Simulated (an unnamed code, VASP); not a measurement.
# Cross-check of PtSe2 between VASP and the unnamed code, part 3 of 3

Wanted: the spread between two codes on one cell, functional and k mesh. The cell is taken from a series of runs on this material, whose earlier steps may have relaxed, scaled, displaced or heated it; both programs get it as it stands.

VASP 6.6.1 and the unnamed code.

So far: The starting structure; the unnamed code: zone-centre phonons, PBE, pair 1; VASP: zone-centre phonons, PBE, pair 1; Comparison.

### Step 5. VASP: zone-centre phonons, PBE, pair 2

Level of this step: PBE; plane waves and PAW (Pt, Se) (VASP).

Second derivatives magnify differences that forces hide, and they need a tight electronic threshold.

Input file INCAR:

```
SYSTEM = PtSe2
PREC = Accurate
ENCUT = 500
EDIFF = 1E-08
NELM = 120
ISMEAR = 0
SIGMA = 0.01
LREAL = .FALSE.
ALGO = Normal
GGA = PE
NBANDS = 17
LASPH = .TRUE.
LORBIT = 11
LWAVE = .FALSE.
LCHARG = .FALSE.
ISIF = 2
IBRION = 8
GGA_COMPAT = .FALSE.
EFERMI = MIDGAP
NELMDL = -8
KPAR = 2
```

Input file POSCAR:

```
PtSe2
1.0
    3.7481554773      0.0000000000      0.0000000000
   -1.8740777386      3.1486179248      0.0000000000
    0.0000000000      0.0000000000     29.9272000000
Pt Se
1 2
Direct
    0.0000000000      0.0000000000      0.3341441899
    0.3368380605      0.6736761210      0.3789159243
    0.6631619395      0.3263238790      0.2893724555
```

Input file KPOINTS:

```
Automatic mesh
0
Gamma
9 9 1
0 0 0
```

Potentials, in the order of the species: Pt and Se (PBE family, release 64).

On the command line:

```console
> mpirun -np 2 vasp_std
```

Numbers of over 12 decimals in the logs are rounded to 6 here.

What it wrote:

```text
[... set-up lines as in an earlier step ...]
 entering main loop
       N       E                     dE             d eps       ncg     rms          rms(c)
DAV:   1     0.173651650916E+03    0.17365E+03   -0.65883E+03   850   0.872E+02
DAV:   2     0.401604927960E+01   -0.16964E+03   -0.16135E+03  1471   0.156E+02
DAV:   3    -0.148264834278E+02   -0.18843E+02   -0.18741E+02  1066   0.676E+01
DAV:   4    -0.151153345636E+02   -0.28885E+00   -0.28825E+00  1144   0.992E+00
[...]
DAV:  31    -0.142713949083E+02   -0.72976E-07   -0.15774E-11   859   0.841E-05    0.390E-05
DAV:  32    -0.142713949211E+02   -0.12790E-07    0.67496E-10   892   0.508E-05    0.774E-05
DAV:  33    -0.142713949290E+02   -0.79392E-08    0.61264E-10   757   0.534E-05
   1 F= -.14271395E+02 E0= -.14271395E+02  d E =0.000000E+00
 Linear response reoptimize wavefunctions to high precision
DAV:   1    -0.142713949317E+02   -0.26755E-08    0.75547E-10   858   0.173E-05
DAV:   2    -0.142713949317E+02   -0.72760E-11    0.76194E-10   881   0.517E-06
 Linear response DOF=           6
 Linear response progress:
[...]
RMM:  11    -0.746303358907E-01   -0.13284E-07   -0.26181E-08  1581   0.293E-05    0.452E-06
RMM:  12    -0.746303465460E-01   -0.10655E-07   -0.44695E-08  1544   0.218E-05    0.276E-06
RMM:  13    -0.746303548298E-01   -0.82838E-08   -0.33384E-08  1507   0.218E-05    0.127E-06
 first order change of Fermi-energy   0.60496E+00
 force on displaced ion       2 direction 2 :  -0.000  -8.381  -0.103
 Linear response progress:
  Degree of freedom:   6/  6
       N       E                     dE             d eps       ncg     rms          rms(c)
RMM:   1    -0.116342948470E+00   -0.11634E+00    0.54766E-02  1960   0.147E+00
RMM:   2    -0.115197640840E+00    0.11453E-02   -0.21379E-03  1374   0.248E-01    0.165E-01
RMM:   3    -0.115010104042E+00    0.18754E-03   -0.18330E-04  1532   0.634E-02    0.101E-01
RMM:   4    -0.114953019718E+00    0.57084E-04   -0.18581E-04  1536   0.643E-02    0.367E-02
[...]
RMM:  16    -0.114969606622E+00   -0.20213E-07   -0.93064E-08  1658   0.649E-05    0.373E-06
RMM:  17    -0.114969623851E+00   -0.17229E-07   -0.49567E-08  1586   0.362E-05    0.304E-06
RMM:  18    -0.114969631087E+00   -0.72361E-08    0.78212E-09  1584   0.304E-05    0.133E-06
 first order change of Fermi-energy   0.15554E+00
 force on displaced ion       2 direction 3 :  -0.000  -0.101  -9.856
 Linear response finished
```

Parts of OUTCAR (step 5):

```text
  Total        0.4446560      1.6039022     -0.0150792      0.0000000      0.0002206      0.0000000
  in kB        2.0171168      7.2758681     -0.0684045      0.0000000      0.0010008      0.0000000
  external PRESSURE =       3.0748601 kB  Pullay stress =       0.0000000 kB

 POSITION                                       TOTAL-FORCE (eV/Angst)
 -----------------------------------------------------------------------------------
      0.00000      0.00000     10.00000         0.000000      0.000000      0.000000
      0.00000      2.12115     11.33989         0.000000      0.000007     -0.000460
      1.87408      1.02747      8.66011        -0.000000     -0.000007      0.000460
 -----------------------------------------------------------------------------------
    total drift:                               -0.000000      0.000002     -0.000028

[... 1 part as in an earlier step ...]

[... 1 further part left out ...]
```

### Step 6. The unnamed code: zone-centre phonons, PBE, pair 2

The same cell, functional and mesh now go to the unnamed code, which takes its cutoff from its data sets.

The cell is taken from a series of runs on this material, whose earlier steps may have relaxed, scaled, displaced or heated it; both programs get it as it stands.

Input file input.yaml:

```yaml
crystal:
  lattice:
    - [3.7481554773, 0.0, 0.0]
    - [-1.8740777386, 3.1486179248, 0.0]
    - [0.0, 0.0, 29.9272]
  atoms:
    - { symbol: Pt, position: [0.0, 0.0, 0.3341441899] }
    - { symbol: Se, position: [0.3368380605, 0.673676121, 0.3789159243] }
    - { symbol: Se, position: [0.6631619395, 0.326323879, 0.2893724555] }
  periodic: [true, true, false]
kpoints:
  mp_grid: { grid: [9, 9, 1] }
hamiltonian:
  xc: pbe
  pseudopotentials: { kind: paw, paw: { folder: soft_1 } }
scf:
  occupations: { method: fixed }
output:
  eigenvalues: true
phonons:
  method: dfpt
```

On the command line:

```console
> dft run input.yaml --threads 4 --pin off --max-ram 16384MiB --backend cpu --events-out ev --progress --plain --runs-dir out
```

What it wrote:

```text
[...]
Crystal: 3 atoms, lattice volume = 353.186 Å³
Basis set: ecut = 420 eV, 6877 PW (Γ), exchange–correlation on 54×54×432 points (8 copies of the dense FFT grid, shifted against one another)
Bands: 30, of which v1, the nominal top of the filled ones, is band 25 counted from 1 (24 counted from 0)
Symmetry: 4 space group operations
[...]
k-point 24: bands = [... 21 lower, -7.8947, -7.2630, -6.9463, -5.9481, -4.1419, -3.5170, 0.5423 (0.5423°), 0.9750, ... 1 higher]
  ° read free of the cell's end (the report's vacuum.weakly_bound_levels)
[...]
ASR residual: 1.946e-4 → 0.000e0 eV/Å²; symmetrization residual: 2.652e-5 eV/Å²
[...]
ASR residual per site (eV/Å²): 1.95e-4 5.28e-5 4.69e-5
  Γ frequencies (cm⁻¹): 0.00 0.00 0.00 169.95 173.02 199.98 218.17 222.21 225.00
[...]
[key lines of the parts left out:]
SCF converged after 11 iterations
Free energy (F): -23464.046126 eV
Fermi energy:    -5.495389 eV
```

Run time: 71 s. Hardware: 4 threads of Arm Neoverse V2, shared host; peak memory 1.4 GiB.

### Step 7. Side by side

What differs besides the data sets and the points named for the pairs above, as far as they apply: the data sets hold 50 valence electrons in the unnamed code (on its PAW soft_1 files) and 22 in VASP. Total energies have different zeros and are not compared.

The two programs side by side:

```csv
quantity,unnamed code,VASP,difference
optical mode 1 (cm⁻¹),169.9,170.1,-0.10 %
optical mode 2 (cm⁻¹),173.0,173.1,-0.05 %
optical mode 3 (cm⁻¹),200.0,200.3,-0.17 %
optical mode 4 (cm⁻¹),218.2,218.7,-0.23 %
optical mode 5 (cm⁻¹),222.2,222.7,-0.21 %
optical mode 6 (cm⁻¹),225.0,225.6,-0.25 %
```

Modes are paired by rising frequency, not by their patterns, so a pair may set unlike modes beside each other; they are those without the splitting of longitudinal modes. Where the cell holds vacuum, a pressure given here is an average over it and none of the material.

### Step 8. What came out

| Item | Value |
| --- | --- |
| r.m.s. difference of the optical zone-centre modes, each program's sorted by frequency (zone-centre phonons, PBE, pair 1) | 0.42 cm⁻¹ |
| r.m.s. difference of the optical zone-centre modes, each program's sorted by frequency (zone-centre phonons, PBE, pair 2) | 0.39 cm⁻¹ |

In words: The r.m.s. difference of the optical zone-centre modes, each program's sorted by frequency is 0.42 cm⁻¹ (zone-centre phonons, PBE, pair 1). The data sets hold unlike numbers of valence electrons (50 in the unnamed code and 22 in VASP), so part of the differences may come from the potentials. How closely two codes agree says nothing of how well the functional describes the real material.

[Lines on the potential files, build, host, timing and source positions are cut from VASP's logs without a mark.]

[Logs are printed without paths, hosts, clocks, repeated set-up lines and the standing remarks that a program may print on its own settings, such as how far it seeks lower states.]

[Hosts, paths, dates, database ids (printed as entryN), source tags and the programs' standing remarks are cut or masked in the printed files.]

[VASP runs that did not converge can be left out without a line of their own.]
